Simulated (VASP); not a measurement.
OSZICAR of a VASP run on a hypothetical, strongly stretched Cr2Co cell (space group Fd-3m):

OSZICAR:
```
       N       E                     dE             d eps       ncg     rms          rms(c)
DAV:   1     0.502936749352E+03    0.50294E+03   -0.27171E+04  4720   0.995E+02
DAV:   2    -0.105986360861E+02   -0.51354E+03   -0.49347E+03  3920   0.348E+02
DAV:   3    -0.453688431965E+02   -0.34770E+02   -0.31338E+02  5176   0.961E+01
DAV:   4    -0.471430970917E+02   -0.17743E+01   -0.16804E+01  4616   0.188E+01
DAV:   5    -0.472198210226E+02   -0.76724E-01   -0.73647E-01  5848   0.360E+00    0.251E+01
DAV:   6    -0.779219690566E+02   -0.30702E+02   -0.14997E+02  4320   0.138E+02    0.714E+01
DAV:   7    -0.437093578719E+02    0.34213E+02   -0.67732E+01  4312   0.503E+01    0.316E+01
DAV:   8    -0.436400451144E+02    0.69313E-01   -0.18061E+01  5128   0.280E+01    0.312E+01
DAV:   9    -0.412659440184E+02    0.23741E+01   -0.64218E+00  5408   0.171E+01    0.649E+00
DAV:  10    -0.415013645095E+02   -0.23542E+00   -0.10536E+00  4552   0.528E+00    0.369E+00
DAV:  11    -0.415771613666E+02   -0.75797E-01   -0.22558E-01  4696   0.259E+00    0.349E+00
DAV:  12    -0.415449970668E+02    0.32164E-01   -0.42211E-02  5280   0.198E+00    0.718E-01
DAV:  13    -0.415524685660E+02   -0.74715E-02   -0.10062E-02  5072   0.657E-01    0.500E-01
DAV:  14    -0.415528187608E+02   -0.35019E-03   -0.18842E-03  5528   0.242E-01    0.334E-01
DAV:  15    -0.415526942071E+02    0.12455E-03   -0.94592E-04  5560   0.222E-01    0.141E-01
DAV:  16    -0.415529519364E+02   -0.25773E-03   -0.54119E-04  5160   0.106E-01    0.153E-01
DAV:  17    -0.415527633457E+02    0.18859E-03   -0.11888E-04  4688   0.628E-02    0.167E-01
DAV:  18    -0.415513241695E+02    0.14392E-02   -0.35654E-03  5152   0.295E-01    0.171E-01
DAV:  19    -0.415497782212E+02    0.15459E-02   -0.62539E-03  5160   0.383E-01    0.194E-01
DAV:  20    -0.415324352983E+02    0.17343E-01   -0.77266E-02  5104   0.139E+00    0.387E-01
DAV:  21    -0.415498391238E+02   -0.17404E-01   -0.35655E-02  4904   0.102E+00    0.226E-01
DAV:  22    -0.415508266206E+02   -0.98750E-03   -0.27449E-03  5128   0.272E-01    0.134E-01
DAV:  23    -0.415473516209E+02    0.34750E-02   -0.36425E-02  5112   0.922E-01    0.187E-01
DAV:  24    -0.415518848583E+02   -0.45332E-02   -0.71427E-03  5328   0.368E-01    0.138E-01
DAV:  25    -0.415517970909E+02    0.87767E-04   -0.22994E-02  5136   0.680E-01    0.207E-01
DAV:  26    -0.415532601473E+02   -0.14631E-02   -0.90270E-03  4856   0.496E-01    0.136E-01
DAV:  27    -0.415528319864E+02    0.42816E-03   -0.20988E-03  4976   0.208E-01    0.128E-01
DAV:  28    -0.415459638175E+02    0.68682E-02   -0.29361E-02  5112   0.833E-01    0.177E-01
DAV:  29    -0.415508611493E+02   -0.48973E-02   -0.18988E-03  4448   0.184E-01    0.119E-01
DAV:  30    -0.415473162803E+02    0.35449E-02   -0.13913E-02  5216   0.601E-01    0.164E-01
DAV:  31    -0.415509923894E+02   -0.36761E-02   -0.92946E-04  4200   0.180E-01    0.119E-01
DAV:  32    -0.415506501956E+02    0.34219E-03   -0.12109E-02  5144   0.548E-01    0.124E-01
DAV:  33    -0.415489403683E+02    0.17098E-02   -0.26740E-02  5232   0.781E-01    0.173E-01
DAV:  34    -0.415532600351E+02   -0.43197E-02   -0.20139E-03  4464   0.182E-01    0.119E-01
DAV:  35    -0.415510580838E+02    0.22020E-02   -0.38911E-02  5224   0.914E-01    0.239E-01
DAV:  36    -0.415552192121E+02   -0.41611E-02   -0.20249E-02  5304   0.631E-01    0.274E-01
DAV:  37    -0.415587194989E+02   -0.35003E-02   -0.87273E-04  3712   0.141E-01    0.242E-01
DAV:  38    -0.415583026403E+02    0.41686E-03   -0.18960E-04  4440   0.749E-02    0.234E-01
DAV:  39    -0.415581626909E+02    0.13995E-03   -0.43993E-05  4904   0.282E-02    0.232E-01
DAV:  40    -0.415581263336E+02    0.36357E-04   -0.11691E-05  2832   0.148E-02    0.230E-01
DAV:  41    -0.415583968743E+02   -0.27054E-03   -0.74869E-05  4400   0.440E-02    0.234E-01
DAV:  42    -0.415502438234E+02    0.81531E-02   -0.28105E-02  5144   0.766E-01    0.211E-01
DAV:  43    -0.415548660731E+02   -0.46222E-02   -0.73242E-04  3712   0.119E-01    0.174E-01
DAV:  44    -0.415562028930E+02   -0.13368E-02   -0.19821E-03  4800   0.222E-01    0.191E-01
DAV:  45    -0.415561565877E+02    0.46305E-04   -0.46548E-05  3552   0.307E-02    0.191E-01
DAV:  46    -0.415562926685E+02   -0.13608E-03   -0.58452E-05  4280   0.367E-02    0.195E-01
DAV:  47    -0.415562501413E+02    0.42527E-04   -0.19485E-06  3088   0.673E-03    0.195E-01
DAV:  48    -0.415561775756E+02    0.72566E-04   -0.53452E-06  2104   0.121E-02    0.194E-01
DAV:  49    -0.415560359900E+02    0.14159E-03   -0.37376E-05  4312   0.284E-02    0.192E-01
DAV:  50    -0.415539564837E+02    0.20795E-02   -0.41358E-03  5120   0.303E-01    0.177E-01
DAV:  51    -0.415476394591E+02    0.63170E-02   -0.27126E-02  5184   0.741E-01    0.181E-01
DAV:  52    -0.415476177926E+02    0.21667E-04   -0.15678E-02  5312   0.567E-01    0.159E-01
DAV:  53    -0.415502387537E+02   -0.26210E-02   -0.35055E-03  5176   0.261E-01    0.121E-01
DAV:  54    -0.415504675585E+02   -0.22880E-03   -0.21062E-03  4856   0.229E-01    0.115E-01
DAV:  55    -0.415507666767E+02   -0.29912E-03   -0.74836E-04  5008   0.129E-01    0.109E-01
DAV:  56    -0.415489992205E+02    0.17675E-02   -0.54498E-03  4976   0.363E-01    0.136E-01
DAV:  57    -0.415498610596E+02   -0.86184E-03   -0.57642E-04  4904   0.994E-02    0.130E-01
DAV:  58    -0.415501949976E+02   -0.33394E-03   -0.15554E-05  3696   0.224E-02    0.128E-01
DAV:  59    -0.415503851643E+02   -0.19017E-03   -0.75470E-05  4632   0.452E-02    0.124E-01
DAV:  60    -0.415505063091E+02   -0.12114E-03   -0.97412E-05  4912   0.474E-02    0.121E-01
DAV:  61    -0.415505873906E+02   -0.81081E-04   -0.76327E-03  5112   0.434E-01    0.114E-01
DAV:  62    -0.415510117168E+02   -0.42433E-03   -0.56788E-03  5096   0.363E-01    0.104E-01
DAV:  63    -0.415485222056E+02    0.24895E-02   -0.30650E-02  5088   0.837E-01    0.178E-01
DAV:  64    -0.415516717020E+02   -0.31495E-02   -0.18929E-02  5352   0.583E-01    0.190E-01
DAV:  65    -0.415549602190E+02   -0.32885E-02   -0.75093E-03  5248   0.372E-01    0.203E-01
DAV:  66    -0.415561215046E+02   -0.11613E-02   -0.23658E-04  3704   0.910E-02    0.184E-01
DAV:  67    -0.415565469773E+02   -0.42547E-03   -0.61916E-04  4840   0.120E-01    0.197E-01
DAV:  68    -0.415557685644E+02    0.77841E-03   -0.68655E-04  4752   0.132E-01    0.187E-01
DAV:  69    -0.415563472993E+02   -0.57873E-03   -0.26495E-04  4560   0.814E-02    0.196E-01
DAV:  70    -0.415560564628E+02    0.29084E-03   -0.80569E-05  4336   0.462E-02    0.195E-01
DAV:  71    -0.415570021276E+02   -0.94566E-03   -0.23202E-03  4872   0.232E-01    0.221E-01
DAV:  72    -0.415565619252E+02    0.44020E-03   -0.32491E-04  4552   0.968E-02    0.211E-01
DAV:  73    -0.415567881195E+02   -0.22619E-03   -0.43629E-05  4416   0.336E-02    0.213E-01
DAV:  74    -0.415567362422E+02    0.51877E-04   -0.15294E-06  2408   0.705E-03    0.212E-01
DAV:  75    -0.415564414515E+02    0.29479E-03   -0.11217E-04  4656   0.503E-02    0.207E-01
DAV:  76    -0.415515734706E+02    0.48680E-02   -0.14499E-02  5136   0.563E-01    0.184E-01
DAV:  77    -0.415535609250E+02   -0.19875E-02   -0.13756E-03  4968   0.154E-01    0.155E-01
DAV:  78    -0.415532742195E+02    0.28671E-03   -0.14039E-03  4848   0.173E-01    0.150E-01
DAV:  79    -0.415534167703E+02   -0.14255E-03   -0.47041E-04  4936   0.934E-02    0.150E-01
DAV:  80    -0.415538093909E+02   -0.39262E-03   -0.59333E-05  4112   0.452E-02    0.154E-01
DAV:  81    -0.415543725584E+02   -0.56317E-03   -0.59855E-03  5176   0.371E-01    0.174E-01
DAV:  82    -0.415548525398E+02   -0.47998E-03   -0.16714E-04  3696   0.572E-02    0.167E-01
DAV:  83    -0.415547648612E+02    0.87679E-04   -0.50423E-06  3600   0.148E-02    0.167E-01
DAV:  84    -0.415543526407E+02    0.41222E-03   -0.30502E-04  4872   0.840E-02    0.164E-01
DAV:  85    -0.415543415404E+02    0.11100E-04   -0.59453E-05  4976   0.338E-02    0.165E-01
DAV:  86    -0.415552171573E+02   -0.87562E-03   -0.52214E-03  4960   0.346E-01    0.203E-01
DAV:  87    -0.415556432311E+02   -0.42607E-03   -0.22398E-04  4136   0.614E-02    0.201E-01
DAV:  88    -0.415553361078E+02    0.30712E-03   -0.10665E-04  4448   0.542E-02    0.196E-01
DAV:  89    -0.415548783083E+02    0.45780E-03   -0.38586E-04  4864   0.903E-02    0.187E-01
DAV:  90    -0.415530969548E+02    0.17814E-02   -0.41527E-03  4952   0.294E-01    0.169E-01
DAV:  91    -0.415514746808E+02    0.16223E-02   -0.70680E-03  4920   0.370E-01    0.144E-01
DAV:  92    -0.415502988843E+02    0.11758E-02   -0.77560E-03  5096   0.405E-01    0.129E-01
DAV:  93    -0.415474275648E+02    0.28713E-02   -0.16005E-02  5192   0.610E-01    0.147E-01
DAV:  94    -0.415496346950E+02   -0.22071E-02   -0.36721E-03  5184   0.266E-01    0.116E-01
DAV:  95    -0.415507262854E+02   -0.10916E-02   -0.23934E-04  4560   0.754E-02    0.995E-02
DAV:  96    -0.415513314626E+02   -0.60518E-03   -0.30993E-03  4840   0.288E-01    0.956E-02
DAV:  97    -0.415513557238E+02   -0.24261E-04   -0.50979E-03  5208   0.353E-01    0.101E-01
DAV:  98    -0.415521424764E+02   -0.78675E-03   -0.34757E-04  4176   0.768E-02    0.843E-02
DAV:  99    -0.415513930181E+02    0.74946E-03   -0.19752E-03  4944   0.235E-01    0.973E-02
DAV: 100    -0.415514922130E+02   -0.99195E-04   -0.27930E-04  5056   0.770E-02
   1 F= -.41551492E+02 E0= -.41478955E+02  d E =-.145075E+00  mag=    20.7578
```

**Question.** Which electronic solver shows in the log?

**Answer.** It is blocked Davidson (ALGO = Normal, or the opening steps of other solvers). The INCAR had ALGO = Normal.

**Question.** How was spin treated?

**Answer.** Collinear spin (ISPIN = 2): the summary line carries one mag value, 20.76 μB in the cell.

**Question.** Can the final energy be trusted as converged?

**Answer.** Convergence was not reached. It stopped with EDIFF = 1E-6, NELM = 100 (PBEsol GGA, plane waves, VASP's PBE PAW potentials (set 64)).   The moments were started parallel, and other spin orders were not tried in this run.

The structure comes from a Crystallography Open Database entry listed as Cr2Co, but its cubic cell edge of 8.34 Å is far too long for such an alloy. It fits the metal sites of the spinel CoCr2O4 with the oxygen missing, so the energy and moment don't describe a real Cr–Co compound. The cell was not relaxed at this level. The run is one of a series of settings (KPOINTS 7×7×7 Γ-centred mesh against the base run), some of them coarse on purpose.
